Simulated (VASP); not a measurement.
Output of a VASP run:

OSZICAR:
```
       N       E                     dE             d eps       ncg     rms          rms(c)
DAV:   1    -0.546366367013E+03   -0.54637E+03   -0.24762E-05   688   0.159E-02    0.733E-03
RMM:   2    -0.546366364129E+03    0.28833E-05   -0.61048E-06   570   0.594E-03    0.312E-03
RMM:   3    -0.546366364851E+03   -0.72186E-06   -0.40557E-06   568   0.388E-03    0.308E-03
RMM:   4    -0.546366364786E+03    0.65209E-07   -0.49915E-07   440   0.161E-03
   1 F= -.54636636E+03 E0= -.54636636E+03  d E =-.215546E-19  mag=     3.0000
```

OUTCAR:
```
------------------------ aborting loop because EDIFF is reached ----------------------------------------
  FORCE on cell =-STRESS in cart. coord.  units (eV):
  Direction    XX          YY          ZZ          XY          YZ          ZX
  --------------------------------------------------------------------------------------
  Total      -20.5893319    -20.5246447    -16.9762016     -6.2749641      2.5856449     -2.5759535
  in kB      -86.6042568    -86.3321650    -71.4064608    -26.3941835     10.8759166    -10.8351519
  external PRESSURE =     -81.4476275 kB  Pullay stress =       0.0000000 kB
  volume of cell :      380.90
      direct lattice vectors                 reciprocal lattice vectors
     7.248884826  0.000000000  0.000000000     0.137952254  0.000000000  0.000000000
     0.000000000  7.248884826  0.000000000     0.000000000  0.137952254  0.000000000
     0.000000000  0.000000000  7.248884826     0.000000000  0.000000000  0.137952254
 POSITION                                       TOTAL-FORCE (eV/Angst)
 -----------------------------------------------------------------------------------
      3.61763      7.24004      7.23403         0.000253     -0.005432      0.000144
      5.44426      1.80979      7.23646        -0.002410      0.001789     -0.000474
      5.44303      0.00387      1.80205        -0.001696      0.000656      0.001263
      7.24876      0.00507      0.00007         0.005636     -0.003913      0.005029
      1.80890      1.80611      7.23742        -0.002310     -0.000270      0.000725
      3.62345      3.63041      7.23955        -0.002213     -0.001516     -0.000291
      5.44737      5.44411      7.23803         0.002894      0.007293     -0.002687
      1.81367      7.24857      1.79691        -0.000525      0.002612      0.000542
      3.56950      1.74335      1.68856         0.006198      0.009598      0.004239
      5.50653      3.68058      1.69180         0.013014      0.014623     -0.014146
      3.62612      0.01639      3.61976        -0.003301     -0.001618     -0.002190
      5.68091      1.57263      3.85168         0.005020      0.000467      0.005162
      5.45196      0.00001      5.43251         0.003727     -0.001272     -0.003399
      0.01341      3.63618      7.23449         0.005172     -0.003726     -0.003996
      1.81078      5.44309      0.00462        -0.001997     -0.002906      0.000200
      0.00049      1.81106      1.80225         0.003140      0.001380     -0.001575
      1.81295      3.61214      1.81904        -0.001630     -0.001009      0.003504
      3.64178      5.44057      1.81888        -0.000585     -0.000587      0.005336
      0.00366      0.00133      3.63055        -0.001676      0.000100      0.004095
      1.82308      1.82866      3.60409        -0.005307     -0.000278      0.000365
      5.42538      5.43079      3.60430        -0.001376      0.000376     -0.000721
      1.81771      0.01682      5.43018        -0.000382      0.001733     -0.001382
      3.63565      1.82175      5.43006         0.002325      0.005799      0.000664
      5.43200      3.61831      5.43015        -0.000746     -0.006405      0.003431
      0.00420      5.43935      1.79701         0.005198     -0.000285     -0.000357
      7.23714      3.62819      3.61969         0.003447     -0.002078     -0.000213
      1.79201      5.46196      3.65009        -0.004652     -0.000744     -0.001582
      0.00470      1.80164      5.43202         0.001795     -0.000640     -0.000256
      1.78681      3.65939      5.45750        -0.005379     -0.000957      0.003589
      3.59457      5.46687      5.45765        -0.001210      0.003745      0.003326
      7.23712      5.43662      5.43058        -0.000038     -0.008065     -0.005215
      4.53524      0.90762      0.89107         0.004442      0.000313     -0.000176
      6.34608      2.71854      0.89128        -0.004691     -0.001552     -0.003012
      6.35676      0.89693      2.69634        -0.001619     -0.000956      0.002301
      0.91172      0.90895      0.90183         0.002533      0.001904      0.002718
      2.73031      2.72963      0.90566        -0.000455     -0.001989      0.000584
      4.52410      4.52334      0.90561         0.000712      0.003166      0.000468
      6.34480      6.34168      0.90172        -0.005622      0.002245      0.004187
      2.75094      0.94183      2.70910         0.001723      0.000690      0.001864
      6.31167      4.50289      2.70940        -0.000286     -0.000585     -0.001844
      4.51824      0.90769      4.53263        -0.003650      0.003384     -0.003666
      6.34586      2.73583      4.53223        -0.006647     -0.000228     -0.000701
      6.34921      0.90465      6.34492        -0.004230     -0.001694      0.002654
      0.91524      4.53180      0.91275        -0.001566     -0.000083     -0.000644
      2.72193      6.33842      0.91262         0.001265      0.003369      0.000588
      0.90526      2.72207      2.71383        -0.000097     -0.002979     -0.004095
      2.73521      4.51889      2.76580        -0.000851     -0.003180      0.002929
      4.53199      6.34848      2.71375        -0.000690     -0.001104     -0.003237
      0.92914      0.92074      4.52161         0.000007     -0.000827      0.002701
      2.73041      2.77979      4.51579         0.000363      0.002077      0.005607
      4.47415      4.52364      4.51623        -0.000695      0.002371     -0.001910
      6.33327      6.32501      4.52199        -0.003310     -0.002769     -0.000230
      2.72177      0.91957      6.33264         0.002566     -0.001992     -0.002011
      4.53130      2.72261      6.33416         0.001232     -0.004587     -0.002720
      6.33444      4.53199      6.33278        -0.004697      0.001825      0.000025
      0.91469      6.33877      2.71618         0.001734      0.001091     -0.002992
...
```
(Selected blocks of OUTCAR.)

POSCAR:
```
B31CN31
1
    7.2488848259     0.0000000000     0.0000000000
    0.0000000000     7.2488848259     0.0000000000
    0.0000000000     0.0000000000     7.2488848259
B N C
31 31 1
Direct
  0.4990598421   0.9987800012   0.9979509428
  0.7510476052   0.2496644737   0.9982864206
  0.7508778688   0.0005334592   0.2485966404
  0.9999832582   0.0006999161   0.0000094697
  0.2495421334   0.2491573107   0.9984184374
  0.4998635960   0.5008231712   0.9987126205
  0.7514768972   0.7510269231   0.9985024655
  0.2502002409   0.9999562884   0.2478882578
  0.4924202098   0.2404993534   0.2329404621
  0.7596382137   0.5077438776   0.2333872219
  0.5002315913   0.0022615035   0.4993547009
  0.7836948530   0.2169478178   0.5313473681
  0.7521097701   0.0000012700   0.7494275895
  0.0018496690   0.5016198801   0.9980146284
  0.2498011012   0.7508861395   0.0006367462
  0.0000670838   0.2498399683   0.2486239507
  0.2501008947   0.4983023537   0.2509404722
  0.5023910719   0.7505393872   0.2509190572
  0.0005047486   0.0001833504   0.5008422257
  0.2514979306   0.2522684049   0.4971927779
  0.7484434759   0.7491901849   0.4972210938
  0.2507578162   0.0023198937   0.7491057419
  0.5015466291   0.2513151272   0.7490893954
  0.7493563771   0.4991540192   0.7491012641
  0.0005796294   0.7503699198   0.2479012346
  0.9983795116   0.5005175127   0.4993443915
  0.2472115614   0.7534893422   0.5035379709
  0.0006483764   0.2485401934   0.7493599740
  0.2464940331   0.5048210338   0.7528749315
  0.4958793044   0.7541670783   0.7528952262
  0.9983772209   0.7499940140   0.7491610729
  0.6256468053   0.1252080788   0.1229246671
  0.8754566806   0.3750281420   0.1229537443
  0.8769290850   0.1237334026   0.3719664306
  0.1257731530   0.1253921108   0.1244096122
  0.3766521655   0.3765584490   0.1249381478
  0.6241097190   0.6240050805   0.1249306015
  0.8752795486   0.8748494650   0.1243937497
  0.3794982862   0.1299269162   0.3737267848
  0.8707088953   0.6211833967   0.3737679223
  0.6233018060   0.1252183620   0.6252859618
  0.8754253448   0.3774136795   0.6252316830
  0.8758882350   0.1247991045   0.8752959235
  0.1262599994   0.6251718557   0.1259153142
  0.3754957058   0.8744000100   0.1258978829
  0.1248833453   0.3755159383   0.3743791204
  0.3773287189   0.6233914370   0.3815479404
  0.6251986024   0.8757868109   0.3743685895
  0.1281765525   0.1270175956   0.6237666020
  0.3766662671   0.3834786889   0.6229635397
  0.6172192482   0.6240460769   0.6230240958
  0.8736895013   0.8725491956   0.6238192109
  0.3754741816   0.1268566431   0.8736023849
  0.6251035116   0.3755898202   0.8738109874
  0.8738503627   0.6251983315   0.8736207020
  0.1261832741   0.8744470141   0.3747029011
  0.1234810019   0.6261549336   0.6247256235
  0.3745604324   0.8771997263   0.6247034846
  0.1262267827   0.3759814147   0.8747946969
  0.3739535396   0.6266981046   0.8755441201
  0.6247105722   0.8744158890   0.8748346801
  0.1249333442   0.8758048987   0.8745260783
  0.4817518166   0.5189842587   0.5183300644
```

Task: Write an INCAR and KPOINTS that could have produced this output.

Result: One answer among several that fit: the input of the run itself, PBE GGA, plane waves, VASP's PBE PAW potentials (set 64).

File KPOINTS:
```
K-points
0
gamma
  1 1 1
```

### INCAR
```
ALGO=Fast
EDIFF=1E-6
ENCUT=400
GGA=PE
ISMEAR=0
ISPIN=2
ISYM=0
LASPH=T
LCHARG=F
LHYPERFINE=T
LORBIT=11
LREAL=Auto
LWAVE=T
MAGMOM=63*0.0476
NELECT=251.0
NELM=100
NELMIN=4
NUPDOWN=3
PREC=Normal
SIGMA=0.05
SYSTEM=B31CN31
```

POTCAR, in this order: B N C (PBE.64 set). Program: vasp_gam. Read from the step before: WAVECAR.

At this cut-off the stress carries a Pulay error, which pulls relaxed volumes low. The cell is charged, with a uniform compensating background.  The supercell is sampled at Γ alone, which is coarse: total energies, pressure and levels can be off, energies of defects by several tenths of an eV.

The cell is a supercell with a defect, built from BN (zinc blende): C_B-vac_N, charge +1.
